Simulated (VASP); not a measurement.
Calculation: PBE GGA, VASP's PBE PAW potentials (set 64) (plane waves; VASP).

The input files of a VASP run:

File POSCAR:
```
ZnS
1
    1.9100000000    -3.3082170000     0.0000000000
    1.9100000000     3.3082170000     0.0000000000
    0.0000000000     0.0000000000     6.2600000000
Zn S
2 2
Direct
  0.6666670000   0.3333330000   0.5000000000
  0.3333330000   0.6666670000   0.0000000000
  0.6666670000   0.3333330000   0.8750000000
  0.3333330000   0.6666670000   0.3750000000
```

### KPOINTS
```
Automatic
0
G
  4 4 2
0 0 0
```

**INCAR**
```
ALGO  =  Exact
EDIFF  =  1E-8
ENCUT  =  500
GGA  =  PE
ISMEAR  =  0
LASPH  =  .True.
LCHARG  =  .False.
LOPTICS  =  .True.
LREAL  =  .False.
LWAVE  =  .True.
NBANDS  =  128
NELM  =  1
PREC  =  Normal
SIGMA  =  0.01
SYSTEM  =  ZnS
```

POTCAR, in this order: Zn_sv_GW S_GW (PBE.64 set). Program: vasp_std. Read from the step before: WAVECAR.

Output

OSZICAR:
```
       N       E                     dE             d eps       ncg     rms          rms(c)
DIA:   1    -0.136689387701E+02   -0.13669E+02    0.00000E+00     0   0.000E+00
   1 F= -.13668939E+02 E0= -.13668939E+02  d E =-.507406E-50
 imaginary and real dielectric function
```

**OUTCAR**
```


 plasma frequency squared (from intraband transitions) (eV^2)
  --------------------------------------------------------------------------------------
       0.000       0.000       0.000
       0.000       0.000      -0.000
       0.000       0.000       0.000

 plasma frequency squared (from interband transitions, int dw w eps(2)(w)) (eV^2)
  --------------------------------------------------------------------------------------
     442.773       0.000      -0.000      -0.000       0.000       0.000
       0.000       0.000     442.773       0.000      -0.000      -0.000
       0.000      -0.000      -0.000       0.000     428.804       0.000
```
(Selected blocks of OUTCAR.)

OUTCAR:
```
 val. band max:        3.2329691709   @ k =   0.0000   0.0000   0.0000

 cond. band min:       5.3963180027   @ k =   0.0000   0.0000   0.0000



 k-point     1 :       0.0000    0.0000    0.0000
  band No.  band energies     occupation
      1    -121.6302      2.00000
      2    -121.6301      2.00000
      3     -75.8221      2.00000
      4     -75.8213      2.00000
      5     -75.8208      2.00000
      6     -75.8207      2.00000
      7     -75.8202      2.00000
      8     -75.8202      2.00000
      9      -9.9172      2.00000
     10      -8.9876      2.00000
     11      -3.0976      2.00000
     12      -3.0879      2.00000
     13      -3.0879      2.00000
     14      -3.0068      2.00000
     15      -3.0068      2.00000
     16      -2.6490      2.00000
     17      -2.6490      2.00000
     18      -2.5729      2.00000
     19      -2.5729      2.00000
     20      -2.4176      2.00000
     21      -2.0610      2.00000
     22       2.3478      2.00000
     23       2.3479      2.00000
     24       3.1611      2.00000
     25       3.2329      2.00000
     26       3.2330      2.00000
     27       5.3963      0.00000
     28       6.2970      0.00000
     29       9.5140      0.00000
     30       9.5140      0.00000
     31       9.7822      0.00000
     32      10.8745      0.00000
     33      10.8745      0.00000
     34      12.4513      0.00000
     35      13.1888      0.00000
     36      13.1888      0.00000
     37      14.4852      0.00000
     38      15.3801      0.00000
     39      15.3802      0.00000
     40      15.8016      0.00000
     41      16.7943      0.00000
     42      18.8145      0.00000
     43      19.8689      0.00000
     44      19.8690      0.00000
     45      21.0984      0.00000
     46      21.9693      0.00000
     47      21.9694      0.00000
     48      23.7922      0.00000
     49      23.7923      0.00000
     50      24.5711      0.00000
     51      24.5711      0.00000
     52      26.8345      0.00000
...
```

This step diagonalises the Hamiltonian once, starting from the orbitals of the step before, to get many empty bands. It is not a new self-consistent run, so its total energy is only as good as the orbitals that it reads.

The compound is ZnS in the wurtzite structure, the high-temperature form. The cell was not relaxed at this level. The k-mesh is coarse (spacing up to 0.50 per Å, 2π included), so the numbers may not be converged in it.
